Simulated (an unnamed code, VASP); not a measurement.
AlSi2Cl in VASP and in the unnamed code

```
Al Si Cl
1.0
     3.80282    0.00000    0.00000
    -1.90141    3.29334    0.00000
     0.00000    0.00000    4.98986
Al Si Cl
1 2 1
Direct
  0.66154 0.32917 0.50642
  0.00088 0.99632 0.75069
  0.99297 0.99693 0.25060
  0.33733 0.68389 0.99864
```

Change from the starting cell: atoms moved at random, drawn with an rms of 0.05 Å.

Alike in both runs: task single point; functional PBE; k mesh 8 × 8 × 6; occupations fermi-dirac, width 0.05 eV; no spin polarisation.

|  | VASP | unnamed code |
| --- | --- | --- |
| version | VASP 6.6.1 | unnamed code |
| potentials or method | VASP PAW PBE potentials, release 64 (Al, Si, Cl), cutoff 520 eV | all-electron LAPW, scalar-relativistic |

The unnamed code gave:

- gap on the k mesh at the Fermi level (eV): none
- pressure (GPa): 21.3
- largest component of the traceless stress (GPa): 6.08
- rms of the force components (eV/Å): 0.484

**Question.** Estimate VASP's values.

**Answer.** gap on the k mesh at the Fermi level (eV): none; pressure (GPa): 21.3; largest component of the traceless stress (GPa): 6.21; rms of the force components (eV/Å): 0.484.

Atom by atom the forces differ by 0.001 eV/Å (rms over components). A gap of «none» marks a metal or a gap that the smearing closes. The unnamed code ran all-electron here, so the differences hold the error of VASP's frozen core and of both bases.

Caveats: so large a pressure means that the cell lies far from this level's equilibrium, or that cutoff or potentials fall short (VASP); forces of over 1 eV/Å show positions far from the minimum, so gaps and moduli don't describe the material at rest (VASP).

Time and hardware:

|  | VASP | unnamed code |
| --- | --- | --- |
| wall time | not given | 37 s |
| run on | 1 core | 2 threads |
| processor | Intel Xeon 6975P-C (Granite Rapids) | Intel Xeon 6975P-C (Granite Rapids) |
| launch command | `mpirun -np 1 vasp_std > vasp.out` | `dft run input.yaml --threads 2 --pin off --max-ram 6144MiB --backend cpu --events-out ev --progress --plain --runs-dir out` |

Each time is that of a single run on a host shared with other jobs, which can slow it. A time includes anything else that the run computed. The unnamed code was a development build. These times show the scale of the cost.
